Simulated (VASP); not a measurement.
# TiAs in VASP: settings compared

The runs below take TiAs through single point, with revPBE+D3(BJ), PBE.

Program: VASP 6.6.1. These are calculated values, not measurements. Logs are shortened: lines on timing, memory, paths and dates and some standing lists are left out, and cuts for length are marked.

**1. The cell of the first run**

The structure is tetragonal, space group P4/mmm (No. 123). Conventional cell: a = 3.558 Å, b = 3.558 Å, c = 2.799 Å, α = 90.00°, β = 90.00°, γ = 90.00°. Ti (site symmetry 4/mmm) has 4 As at 2.52 Å and 2 Ti at 2.80 Å within 3.3 Å. As (site symmetry 4/mmm) has 4 Ti at 2.52 Å and 2 As at 2.80 Å within 3.3 Å.

**2. Single point, revPBE+D3(BJ)**

File INCAR:

```
ALGO     = Normal         # electronic algorithm
EDIFF    = 1E-6           # SCF threshold, eV
ENCUT    = 500            # plane-wave cutoff, eV
GGA      = RE             # functional
GGA_COMPAT= F            
ISIF     = 2              # what is computed and relaxed
ISMEAR   = -1             # smearing method
IVDW     = 12             # dispersion correction
LASPH    = T              # aspherical terms in the spheres
LCHARG   = F              # write CHGCAR
LREAL    = F              # projectors in reciprocal space
LWAVE    = F              # write WAVECAR
NBANDS   = 16             # bands
NELM     = 120            # most SCF steps
PREC     = Accurate       # precision mode
SIGMA    = 0.05           # smearing width, eV
```

File KPOINTS:

```
k-points
0
Gamma
  8 8 9
```

File POSCAR:

```
TiAs
1.0
    3.5583981713      0.0000000000      0.0000000000
    0.0000000000      3.5583981713      0.0000000000
    0.0000000000      0.0000000000      2.7990360442
Ti As
1 1
Direct
    0.0000000000      0.0000000000      0.0000000000
    0.5000000000      0.5000000000      0.0000000000
```

Potentials or basis: VASP PAW PBE potentials, release 64 (Ti_sv, As).

The run is started by

```sh
$ cat potpaw_PBE.64/Ti_sv/POTCAR potpaw_PBE.64/As/POTCAR > POTCAR
$ mpirun -np 1 vasp_std > vasp.out
```

OUTCAR:

```text
EDIFF = 1E-6
   ENCUT = 500
   GGA = RE
   ISIF = 2
   ISMEAR = -1
   IVDW = 12
   LASPH = T
   LREAL = F
   NELM = 120
   PREC = Accurate
 IVDW          = 12

 ion  position               nearest neighbor table
   1  0.000  0.000  0.000-   2 2.52   2 2.52   2 2.52   2 2.52
   2  0.500  0.500  0.000-   1 2.52   1 2.52   1 2.52   1 2.52

  LATTYP: Found a simple tetragonal cell.
 ALAT       =     3.5583981713
 C/A-ratio  =     0.7866000120

  Lattice vectors:

 A1 = (   3.5583981713,   0.0000000000,   0.0000000000)
 A2 = (   0.0000000000,   3.5583981713,   0.0000000000)
 A3 = (   0.0000000000,   0.0000000000,   2.7990360442)

Analysis of symmetry for initial positions (statically):
=====================================================================
 Subroutine PRICEL returns:
 Original cell was already a primitive cell.

 Routine SETGRP: Setting up the symmetry group for a
 simple tetragonal supercell.

 Subroutine GETGRP returns: Found 16 space group operations
 (whereof 16 operations were pure point group operations)
 out of a pool of 16 trial point group operations.

The static configuration has the point symmetry D_4h.

Analysis of symmetry for dynamics (positions and initial velocities):
=====================================================================
 Subroutine PRICEL returns:
 Original cell was already a primitive cell.

 Routine SETGRP: Setting up the symmetry group for a
 simple tetragonal supercell.

 Subroutine GETGRP returns: Found 16 space group operations
 (whereof 16 operations were pure point group operations)
 out of a pool of 16 trial point group operations.

The dynamic configuration has the point symmetry D_4h.

 Subroutine INISYM returns: Found 16 space group operations
 (whereof 16 operations are pure point group operations),
 and found     1 'primitive' translations

----------------------------------------------------------------------------------------

                                     Primitive cell

  volume of cell :      35.4419

  direct lattice vectors                    reciprocal lattice vectors
     3.558398171  0.000000000  0.000000000     0.281025324  0.000000000  0.000000000
     0.000000000  3.558398171  0.000000000     0.000000000  0.281025324  0.000000000
     0.000000000  0.000000000  2.799036044     0.000000000  0.000000000  0.357265853

  length of vectors
     3.558398171  3.558398171  2.799036044     0.281025324  0.281025324  0.357265853

  position of ions in fractional coordinates (direct lattice)
     0.000000000  0.000000000  0.000000000
     0.500000000  0.500000000  0.000000000

  ion indices of the primitive-cell ions
   primitive index   ion index
                 1           1
                 2           2

----------------------------------------------------------------------------------------

 KPOINTS: k-points

Automatic generation of k-mesh.
 Grid dimensions read from file:
 generate k-points for:    8    8    9

 Generating k-lattice:

  Cartesian coordinates                     Fractional coordinates (reciprocal lattice)
     0.035128166  0.000000000  0.000000000     0.125000000  0.000000000  0.000000000
     0.000000000  0.035128166  0.000000000     0.000000000  0.125000000  0.000000000
     0.000000000  0.000000000  0.039696206     0.000000000  0.000000000  0.111111111

  Length of vectors
     0.035128166  0.035128166  0.039696206

  Shift w.r.t. Gamma in fractional coordinates (k-lattice)
     0.000000000  0.000000000  0.000000000

 Subroutine IBZKPT returns following result:
 ===========================================

 Found     75 irreducible k-points:

 Following reciprocal coordinates:
            Coordinates               Weight
  0.000000  0.000000  0.000000      1.000000
  0.125000  0.000000  0.000000      4.000000
  0.250000  0.000000  0.000000      4.000000
  0.375000  0.000000  0.000000      4.000000
  0.500000  0.000000  0.000000      2.000000
  0.125000  0.125000  0.000000      4.000000
[... 16 lines left out ...]
  0.375000  0.125000  0.111111     16.000000
  0.500000  0.125000  0.111111      8.000000
 [... further k-points ...]
   k-points           NKPTS =     75   k-points in BZ     NKDIM =     75   number of bands    NBANDS=     16
   number of dos      NEDOS =    301   number of ions     NIONS =      2
   total plane-waves  NPLWV =  15680
   dimension x,y,z NGX =    28 NGY =   28 NGZ =   20
   dimension x,y,z NGXF=    56 NGYF=   56 NGZF=   40
   ions per type =               1   1
   NGX,Y,Z   is equivalent  to a cutoff of  13.08, 13.08, 11.88 a.u.
   NGXF,Y,Z  is equivalent  to a cutoff of  26.16, 26.16, 23.76 a.u.
 SYSTEM =  unknown system
   PREC   = accura    normal or accurate (medium, high low for compatibility)
   ISTART =      0    job   : 0-new  1-cont  2-samecut
   ICHARG =      2    charge: 1-file 2-atom 10-const
   ISPIN  =      1    spin polarized calculation?
   LNONCOLLINEAR =      F non collinear calculations
   LSORBIT =      F    spin-orbit coupling
   LASPH  =      T    aspherical Exc in radial PAW
   ENCUT  =  500.0 eV  36.75 Ry    6.06 a.u.   6.49  6.49  5.10*2*pi/ulx,y,z
   NELM   =    120;   NELMIN=  2; NELMDL= -5     # of ELM steps
   EDIFF  = 0.1E-05   stopping-criterion for ELM
   LREAL  =      F    real-space projection
   EDIFFG = 0.1E-04   stopping-criterion for IOM
   NSW    =      0    number of steps for IOM
   IBRION =     -1    ionic relax: 0-MD 1-quasi-New 2-CG
   NFREE  =      0    steps in history (QN), initial steepest desc. (CG)
   ISIF   =      2    stress and relaxation
   ISYM   =      2    0-nonsym 1-usesym 2-fastsym
   POTIM  = 0.5000    time-step for ionic-motion
   TEBEG  =    0.0;   TEEND  =   0.0 temperature during run
   PSTRESS=    0.0 pullay stress
   NELECT =      17.0000    total number of electrons
   NUPDOWN=      -1.0000    fix difference up-down
   EMIN   =  10.00;   EMAX   =-10.00  energy-range for DOS
   EFERMI =   0.00;   METHOD = LEGACY
   ISMEAR =    -1;   SIGMA  =   0.05  broadening in eV -4-tet -1-fermi 0-gaus
   EFERMI_NEDOS =   21; number of points for ismear=-14 and -15
   IALGO  =     38    algorithm
   IMIX   =      4    mixing-type and parameters
     AMIX     =   0.40;   BMIX     =  1.00
     AMIX_MAG =   1.60;   BMIX_MAG =  1.00
  volume/ion in A,a.u.               =      17.72       119.59
  Fermi-wavevector in a.u.,A,eV,Ry     =   1.281500  2.421684 22.344063  1.642242
  Thomas-Fermi vector in A             =   2.413866
   LORBIT       =      0    0 simple, 1 ext, 2 COOP (PROOUT), +10 PAW based schemes
   GGA     = RE    functional components
   LHFCALC =     F    Hartree Fock is set to
   AEXX    =    0.0000 exact exchange contribution
   IVDW    =    12    specifies the selected vdW correction
   LEPSILON=     F    determine dielectric tensor
   LRPA    =     F    only Hartree local field effects (RPA)
 non-spin polarized calculation
  energy-cutoff  :      500.00
  volume of cell :       35.44
 maximum number of plane-waves:       922
 NGX is ok and might be reduce to    28
   NGX = 13   NGY = 13   NGZ = 11

 number of electron      17.0000002 magnetization

 Free energy of the ion-electron system (eV)
  ---------------------------------------------------
  ext. energy  EPLUGINS =         0.00000000
  ---------------------------------------------------
  free energy    TOTEN  =       -12.24108853 eV

  energy without entropy =      -12.22191029  energy(sigma->0) =      -12.23149941

 E-fermi :   7.9248     XC(G=0): -11.0324

 val. band max:        7.9113657200   @ k =   0.5000   0.3750   0.2222
 cond. band min:       7.9277312779   @ k =   0.5000   0.3750   0.3333
 fundamental gap:      0.0163655579
 Fermi energy:         7.9248461464

 k-point     1 :       0.0000    0.0000    0.0000
  band No.  band energies     occupation
      1     -49.3178      2.00000
      2     -25.6129      2.00000
      3     -25.6129      2.00000
      4     -25.1641      2.00000
      5      -5.5422      2.00000
      6       6.1261      2.00000
[... 8 lines left out ...]
     15      16.6277      0.00000
     16      18.5256      0.00000

 k-point     2 :       0.1250    0.0000    0.0000
  band No.  band energies     occupation
      1     -49.3173      2.00000
      2     -25.6231      2.00000
      3     -25.6109      2.00000
      4     -25.1636      2.00000
      5      -5.3991      2.00000
      6       4.8476      2.00000
[... 8 lines left out ...]
     15      16.5033      0.00000
     16      18.4333      0.00000

 k-point     3 :       0.2500    0.0000    0.0000
  band No.  band energies     occupation
      1     -49.3160      2.00000
      2     -25.6477      2.00000
      3     -25.6062      2.00000
      4     -25.1624      2.00000
      5      -5.0127      2.00000
      6       3.1691      2.00000
[... 8 lines left out ...]
     15      16.8503      0.00000
     16      18.2753      0.00000

 k-point     4 :       0.3750    0.0000    0.0000
  band No.  band energies     occupation
      1     -49.3146      2.00000
      2     -25.6721      2.00000
      3     -25.6015      2.00000
      4     -25.1612      2.00000
      5      -4.5403      2.00000
      6       1.8332      2.00000
[... 8 lines left out ...]
     15      16.4694      0.00000
     16      17.8927      0.00000
[... 324 lines left out ...]
 k-point    22 :       0.2500    0.1250    0.1111
  band No.  band energies     occupation
      1     -49.3082      2.00000
      2     -25.6390      2.00000
      3     -25.6101      2.00000
      4     -25.2205      2.00000
      5      -4.7070      2.00000
      6       3.3853      2.00000
[... 8 lines left out ...]
     15      16.7485      0.00000
     16      17.3635      0.00000

 k-point    23 :       0.3750    0.1250    0.1111
  band No.  band energies     occupation
      1     -49.3069      2.00000
      2     -25.6630      2.00000
      3     -25.6054      2.00000
      4     -25.2191      2.00000
      5      -4.2857      2.00000
      6       2.1844      2.00000
[... 8 lines left out ...]
     15      15.6898      0.00000
     16      18.4042      0.00000

 k-point    24 :       0.5000    0.1250    0.1111
  band No.  band energies     occupation
      1     -49.3063      2.00000
      2     -25.6730      2.00000
      3     -25.6035      2.00000
      4     -25.2186      2.00000
      5      -4.0804      2.00000
      6       1.7088      2.00000
[... 8 lines left out ...]
     15      14.9559      0.00000
     16      18.5195      0.00000

 [... further k-points ...]

------------------------ aborting loop because EDIFF is reached ----------------------------------------

 Edisp (eV)   -2.09172

 E8    (eV) :    -1.4852

  FORCE on cell =-STRESS in cart. coord.  units (eV):
  Direction    XX          YY          ZZ          XY          YZ          ZX
  --------------------------------------------------------------------------------------
  -------------------------------------------------------------------------------------
  Total       0.03037     0.03037     0.00861     0.00000    -0.00000     0.00000
  in kB       1.37280     1.37280     0.38926     0.00000    -0.00000     0.00000
  external pressure =        1.04 kB  Pullay stress =        0.00 kB

 VOLUME and BASIS-vectors are now :
 -----------------------------------------------------------------------------
  energy-cutoff  :      500.00
  volume of cell :       35.44
      direct lattice vectors                 reciprocal lattice vectors
     3.558398171  0.000000000  0.000000000     0.281025324  0.000000000  0.000000000
     0.000000000  3.558398171  0.000000000     0.000000000  0.281025324  0.000000000
     0.000000000  0.000000000  2.799036044     0.000000000  0.000000000  0.357265853

 POSITION                                       TOTAL-FORCE (eV/Angst)
 -----------------------------------------------------------------------------------
      0.00000      0.00000      0.00000         0.000000      0.000000      0.000000
      1.77920      1.77920      0.00000         0.000000      0.000000      0.000000
 -----------------------------------------------------------------------------------
    total drift:                               -0.000000     -0.000000     -0.000000

  FREE ENERGIE OF THE ION-ELECTRON SYSTEM (eV)
  ---------------------------------------------------
  free  energy   TOTEN  =       -14.3328130963 eV

  energy  without entropy=      -14.3136348510  energy(sigma->0) =      -14.32322397
```

It took 51 s on 1 thread of Intel Xeon 8481C, shared host; peak memory 0.18 GiB.

Results:

* Free energy: -14.3328 eV
* Pressure: 0.1 GPa
* Band gap on the k mesh: zero (an odd number of electrons rules out a gap without spin polarisation)
* Dispersion energy per atom: -1.046 eV

Stress tensor (GPa, compression positive):
```
0.14 0.00 0.00
0.00 0.14 0.00
0.00 0.00 0.04
```

Levels at points of the mesh, in eV from the Fermi level:
```csv
k point,band 6,band 7,band 8,band 9,band 10,band 11
"(0.00, 0.00, 0.00)",-1.80,-1.64,-1.37,-1.37,0.25,2.16
"(0.50, 0.00, 0.00)",-6.63,-3.47,-1.31,1.21,1.38,2.21
"(0.50, 0.50, 0.00)",-4.81,-4.81,-1.44,1.64,1.81,1.81
```

Caveat: the dispersion term is far too large for a dense solid, which distorts pressure and volume; the PAW data sets were made with another functional, which shifts forces and pressure a little; an odd number of electrons without spin polarisation forces a metal; a magnetic or distorted state may lie lower.

**3. Single point, PBE (atoms moved at random)**

File INCAR:

```
PREC = Accurate
ENCUT = 500
EDIFF = 1E-6
ISMEAR = -1
SIGMA = 0.05
LREAL = False
LASPH = True
NELM = 120
ALGO = Normal
ISIF = 2
LWAVE = False
LCHARG = False
GGA = PE
NBANDS = 16
GGA_COMPAT = False
```

File KPOINTS:

```
Automatic mesh
0
Gamma
  8 8 9
```

File POSCAR:

```
TiAs
1.0
    3.5863300000      0.0000000000      0.0000000000
    0.0000000000      3.5863300000      0.0000000000
    0.0000000000      0.0000000000      2.8093200000
Ti As
1 1
Direct
    0.0067870000      0.0031140000      0.0018670000
    0.4875100000      0.5019720000      0.0084550000
```

Potentials or basis: VASP PAW PBE potentials, release 64 (Ti_sv, As).

The run is started by

```sh
$ cat potpaw_PBE.64/Ti_sv/POTCAR potpaw_PBE.64/As/POTCAR > POTCAR
$ mpirun -np 1 vasp_std > vasp.out
```

Run time: 1.9 min. Hardware: 1 thread of Intel Xeon 8481C, shared host; peak memory 0.27 GiB.

It converged, with:

```
Free energy            : -12.9288 eV
Pressure               : 5.4 GPa
Largest force          : 0.685 eV/Å
Band gap on the k mesh : zero (an odd number of electrons rules out a gap without spin polarisation)
```

Forces on the atoms (eV/Å):
```
Ti  -0.683 -0.041 -0.033
As   0.683  0.041  0.033
```

Stress tensor (GPa, compression positive):
```
4.66 0.06 0.10
0.06 5.07 0.01
0.10 0.01 6.61
```

Levels at points of the mesh, in eV from the Fermi level:
```tsv
k point	band 6	band 7	band 8	band 9	band 10	band 11
(0.00, 0.00, 0.00)	-1.89	-1.62	-1.41	-1.20	0.30	2.10
(0.50, 0.00, 0.00)	-6.51	-3.41	-1.29	1.21	1.33	2.16
(0.00, 0.50, 0.00)	-6.51	-3.39	-1.28	1.21	1.31	2.16
(0.50, 0.50, 0.00)	-4.73	-4.72	-1.44	1.57	1.78	1.79
```

Caveat: the cell differs from its parent crystal (atoms moved at random); the cell stands under pressure; an odd number of electrons without spin polarisation forces a metal; a magnetic or distorted state may lie lower.

**4. Single point, PBE**

This run uses another cell than the first one, of 18.79 Å³/atom.

File INCAR:

```
SYSTEM = TiAs
PREC = Accurate
ENCUT = 500
EDIFF = 1E-6
ISMEAR = -1
SIGMA = 0.05
LREAL = .False.
LASPH = .True.
NELM = 120
ALGO = Normal
ISIF = 2
LWAVE = .False.
LCHARG = .False.
GGA = PE
NBANDS = 16
GGA_COMPAT = .False.
```

File KPOINTS:

```
Automatic mesh
0
Gamma
  8 8 9
  0 0 0
```

File POSCAR:

```
TiAs
1.0
    3.6335239647      0.0000000000      0.0000000000
    0.0000000000      3.6335239647      0.0000000000
    0.0000000000      0.0000000000      2.8462889763
Ti As
1 1
Direct
    0.0000000000      0.0000000000      0.0000000000
    0.5000000000      0.5000000000      0.0000000000
```

The run is started by

```sh
$ cat potpaw_PBE.64/Ti_sv/POTCAR potpaw_PBE.64/As/POTCAR > POTCAR
$ mpirun -np 1 vasp_std > vasp.out
```

It took 44 s on 1 thread of Intel Xeon 8481C, shared host; peak memory 0.17 GiB.

It converged, with:

| Quantity | Value |
| --- | --- |
| Free energy | -12.9793 eV |
| Pressure | 0.9 GPa |
| Band gap on the k mesh | zero (an odd number of electrons rules out a gap without spin polarisation) |

Stress tensor (GPa, compression positive):
```
-0.43  0.00  0.00
 0.00 -0.43  0.00
 0.00  0.00  3.58
```

Levels at points of the mesh, in eV from the Fermi level:
```csv
k point,band 5,band 6,band 7,band 8,band 9,band 10,band 11,band 12
"(0.00, 0.00, 0.00)",-13.12,-1.62,-1.58,-1.38,-1.38,0.23,2.00,2.00
"(0.50, 0.00, 0.00)",-12.02,-6.33,-3.30,-1.24,1.15,1.24,2.04,4.12
"(0.50, 0.50, 0.00)",-11.82,-4.61,-4.61,-1.42,1.48,1.70,1.70,1.81
```

Caveat: an odd number of electrons without spin polarisation forces a metal; a magnetic or distorted state may lie lower.

**5. Overview**

| level | cell | gap on the mesh (eV) | pressure (GPa) |
| --- | --- | --- | --- |
| revPBE+D3(BJ) | a = 3.558, b = 3.558, c = 2.799 Å, 2 atoms, atomic positions A | none | 0.1 |
| PBE | a = 3.586, b = 3.586, c = 2.809 Å, 2 atoms, atomic positions B | none | 5.4 |
| PBE | a = 3.634, b = 3.634, c = 2.846 Å, 2 atoms, atomic positions A | none | 0.9 |

Alike in all rows: task single point; potentials or basis VASP PAW PBE potentials, release 64 (Ti_sv, As); no spin polarisation; k mesh 8 × 8 × 9; cutoff (eV) 500; smearing fermi-dirac 0.05 eV.

Caveats: an odd number of electrons without spin polarisation forces a metal; a magnetic or distorted state may lie lower; the dispersion term is far too large for a dense solid, which distorts pressure and volume (at least some runs); the PAW data sets were made with another functional, which shifts forces and pressure a little (at least some runs); the cell stands under pressure (at least some runs).

Total energies depend on the potentials used, so only differences within one code and one set of settings carry meaning.
